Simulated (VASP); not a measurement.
Level of theory: PBE GGA, VASP's PBE PAW potentials (set 64) (plane waves; VASP).

VASP input:

### INCAR
```
ALGO=Normal
EDIFF=1E-6
ENCUT=520
GGA=PE
ISIF=2
ISMEAR=0
LASPH=T
LCHARG=F
LMAXMIX=6
LREAL=F
LWAVE=F
NBANDS=8
NELM=100
PREC=Accurate
SIGMA=0.05
SYSTEM=ErN
```

KPOINTS:
```
Automatic mesh
0
Gamma
9 9 9
0 0 0
```

File POSCAR:
```
ErN
1
    0.0000000000     2.4088000000     2.4088000000
    2.4088000000     0.0000000000     2.4088000000
    2.4088000000     2.4088000000     0.0000000000
Er N
1 1
Direct
  0.0000000000   0.0000000000   0.0000000000
  0.5000000000   0.5000000000   0.5000000000
```

POTCAR, in this order: Er_3 N (PBE.64 set). Program: vasp_std.

Output of the run:

File OUTCAR:
```
 ion  position               nearest neighbor table
   1  0.000  0.000  0.000-   2 2.41   2 2.41   2 2.41   2 2.41   2 2.41   2 2.41
   2  0.500  0.500  0.500-   1 2.41   1 2.41   1 2.41   1 2.41   1 2.41   1 2.41
  LATTYP: Found a face centered cubic cell.
 ALAT       =     4.8176000000
 Subroutine PRICEL returns:
 Original cell was already a primitive cell.
 Subroutine GETGRP returns: Found 48 space group operations
The static configuration has the point symmetry O_h .
The dynamic configuration has the point symmetry O_h .
 Subroutine INISYM returns: Found 48 space group operations
 Subroutine IBZKPT returns following result:
 Found     35 irreducible k-points:

 Following reciprocal coordinates:
            Coordinates               Weight
  0.000000  0.000000  0.000000      1.000000
  0.111111  0.000000  0.000000      8.000000
  0.222222  0.000000  0.000000      8.000000
  0.333333  0.000000  0.000000      8.000000
  0.444444  0.000000  0.000000      8.000000
  0.111111  0.111111  0.000000      6.000000
  0.222222  0.111111  0.000000     24.000000
  0.333333  0.111111  0.000000     24.000000
  0.444444  0.111111  0.000000     24.000000
...
```

OSZICAR:
```
       N       E                     dE             d eps       ncg     rms          rms(c)
DAV:   1     0.285585951569E+02    0.28559E+02   -0.75207E+03   840   0.188E+03
DAV:   2    -0.153525412100E+02   -0.43911E+02   -0.42206E+02   920   0.176E+02
DAV:   3    -0.185929020157E+02   -0.32404E+01   -0.28932E+01   720   0.517E+01
DAV:   4    -0.186630508391E+02   -0.70149E-01   -0.70149E-01   952   0.119E+01
DAV:   5    -0.186640666093E+02   -0.10158E-02   -0.10158E-02   720   0.103E+00    0.283E+01
DAV:   6    -0.165295514806E+02    0.21345E+01   -0.23871E+01   952   0.485E+01    0.259E+01
DAV:   7    -0.163957980030E+02    0.13375E+00   -0.14084E+00   992   0.112E+01    0.160E+01
DAV:   8    -0.163984705153E+02   -0.26725E-02   -0.89276E-02  1032   0.621E+00    0.146E+00
DAV:   9    -0.163966829468E+02    0.17876E-02   -0.17586E-02  1056   0.187E+00    0.364E-01
DAV:  10    -0.163967462728E+02   -0.63326E-04   -0.80507E-04  1008   0.360E-01    0.263E-02
DAV:  11    -0.163967511320E+02   -0.48592E-05   -0.28431E-05  1040   0.580E-02    0.122E-02
DAV:  12    -0.163967511435E+02   -0.11484E-07   -0.27269E-06   560   0.200E-02
   1 F= -.16396751E+02 E0= -.16396735E+02  d E =-.324000E-04
```

File OUTCAR:
```
------------------------ aborting loop because EDIFF is reached ----------------------------------------
  FORCE on cell =-STRESS in cart. coord.  units (eV):
  Direction    XX          YY          ZZ          XY          YZ          ZX
  --------------------------------------------------------------------------------------
  Total        0.5094409      0.5094409      0.5094409      0.0000000      0.0000000     -0.0000000
  in kB       29.1992819     29.1992819     29.1992819      0.0000000      0.0000000     -0.0000000
  external PRESSURE =      29.1992819 kB  Pullay stress =       0.0000000 kB
  volume of cell :       27.95
      direct lattice vectors                 reciprocal lattice vectors
     0.000000000  2.408800000  2.408800000    -0.207572235  0.207572235  0.207572235
     2.408800000  0.000000000  2.408800000     0.207572235 -0.207572235  0.207572235
     2.408800000  2.408800000  0.000000000     0.207572235  0.207572235 -0.207572235
  FREE ENERGIE OF THE ION-ELECTRON SYSTEM (eV)
  ---------------------------------------------------
  free  energy   TOTEN  =       -16.3967511435 eV

  energy  without entropy=      -16.3967187435  energy(sigma->0) =      -16.39673494
```
(Selected blocks of OUTCAR.)

The 4f electrons are frozen in the core of the lanthanide potential, so 4f levels, which can set the real gap, and their magnetism are missing.

The structure comes from a computed database's ErN entry (Fm-3m); how it stands against other phases isn't given here. The cell was not relaxed at this level. The run is one of a series of settings (NBANDS = 8 against the base run), some of them coarse on purpose. VASP warned that the highest band is occupied, so more bands are needed.
